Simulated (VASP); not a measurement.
Output of a VASP run:

OSZICAR:
```
       N       E                     dE             d eps       ncg     rms          rms(c)
DAV:   1     0.753681854648E+02    0.75368E+02   -0.82466E+03   960   0.133E+03
DAV:   2    -0.166850655975E+02   -0.92053E+02   -0.86250E+02  1264   0.306E+02
DAV:   3    -0.217651063005E+02   -0.50800E+01   -0.50418E+01  1528   0.586E+01
DAV:   4    -0.219657321797E+02   -0.20063E+00   -0.20043E+00  1192   0.908E+00
DAV:   5    -0.219686831692E+02   -0.29510E-02   -0.29508E-02  1296   0.104E+00    0.323E+01
DAV:   6    -0.183869631474E+02    0.35817E+01   -0.17469E+01  1208   0.314E+01    0.336E+01
DAV:   7    -0.182879299007E+02    0.99033E-01   -0.17317E+00  1144   0.929E+00    0.243E+01
DAV:   8    -0.182793343732E+02    0.85955E-02   -0.30227E-01  1256   0.493E+00    0.701E+00
DAV:   9    -0.182686568247E+02    0.10678E-01   -0.44658E-02  1208   0.152E+00    0.139E+00
DAV:  10    -0.182683226991E+02    0.33413E-03   -0.14045E-03  1264   0.342E-01    0.511E-01
DAV:  11    -0.182683958485E+02   -0.73149E-04   -0.89082E-04  1120   0.313E-01    0.170E-01
DAV:  12    -0.182684057360E+02   -0.98875E-05   -0.11257E-04  1128   0.108E-01    0.881E-02
DAV:  13    -0.182684061196E+02   -0.38354E-06   -0.68538E-06  1504   0.264E-02
   1 F= -.18268406E+02 E0= -.18268406E+02  d E =-.962813E-06  mag=    -0.0000     0.0000     0.0000
```

OUTCAR:
```
------------------------ aborting loop because EDIFF is reached ----------------------------------------
  FORCE on cell =-STRESS in cart. coord.  units (eV):
  Direction    XX          YY          ZZ          XY          YZ          ZX
  --------------------------------------------------------------------------------------
  Total        0.4592470      0.4592470      0.4592470      0.0000000      0.0000000     -0.0000000
  in kB       25.3254650     25.3254650     25.3254650      0.0000000      0.0000000     -0.0000000
  external PRESSURE =      25.3254650 kB  Pullay stress =       0.0000000 kB
  volume of cell :       29.05
      direct lattice vectors                 reciprocal lattice vectors
     0.000000000  2.440000000  2.440000000    -0.204918033  0.204918033  0.204918033
     2.440000000  0.000000000  2.440000000     0.204918033 -0.204918033  0.204918033
     2.440000000  2.440000000  0.000000000     0.204918033  0.204918033 -0.204918033
 POSITION                                       TOTAL-FORCE (eV/Angst)
 -----------------------------------------------------------------------------------
      0.00000      0.00000      0.00000         0.000000      0.000000      0.000000
      2.44000      2.44000      2.44000        -0.000000     -0.000000     -0.000000
 -----------------------------------------------------------------------------------
    total drift:                                0.000000      0.000000      0.000000
  FREE ENERGIE OF THE ION-ELECTRON SYSTEM (eV)
  ---------------------------------------------------
  free  energy   TOTEN  =       -18.2684061196 eV

  energy  without entropy=      -18.2684051567  energy(sigma->0) =      -18.26840564

 Ion:    1  E_soc:     -0.0939074

 Ion:    2  E_soc:     -0.0001545
```
(Selected blocks of OUTCAR.)

**POSCAR**
```
YN
1
    0.0000000000     2.4400000000     2.4400000000
    2.4400000000     0.0000000000     2.4400000000
    2.4400000000     2.4400000000     0.0000000000
Y N
1 1
Direct
  0.0000000000   0.0000000000   0.0000000000
  0.5000000000   0.5000000000   0.5000000000
```

Problem. Reconstruct the remaining input files.

Solution. One answer among several that fit: the input of the run itself, PBE GGA with spin-orbit coupling, plane waves, VASP's PBE PAW potentials (set 64).

### KPOINTS
```
K-points
0
G
7 7 7
0 0 0
```

**INCAR**
```
SYSTEM = YN
PREC = Accurate
ENCUT = 520
EDIFF = 1E-6
NELM = 100
ALGO = Normal
LREAL = .FALSE.
LASPH = .TRUE.
ISMEAR = 0
SIGMA = 0.05
GGA = PE
LMAXMIX = 4
LWAVE = .FALSE.
LCHARG = .FALSE.
ISIF = 2
LSORBIT = .TRUE.
MAGMOM = 0 0 0 0 0 0
GGA_COMPAT = .FALSE.
```

POTCAR, in this order: Y_sv N (PBE.64 set). Program: vasp_ncl.

The compound is YN in the rock salt structure. The cell was not relaxed at this level.
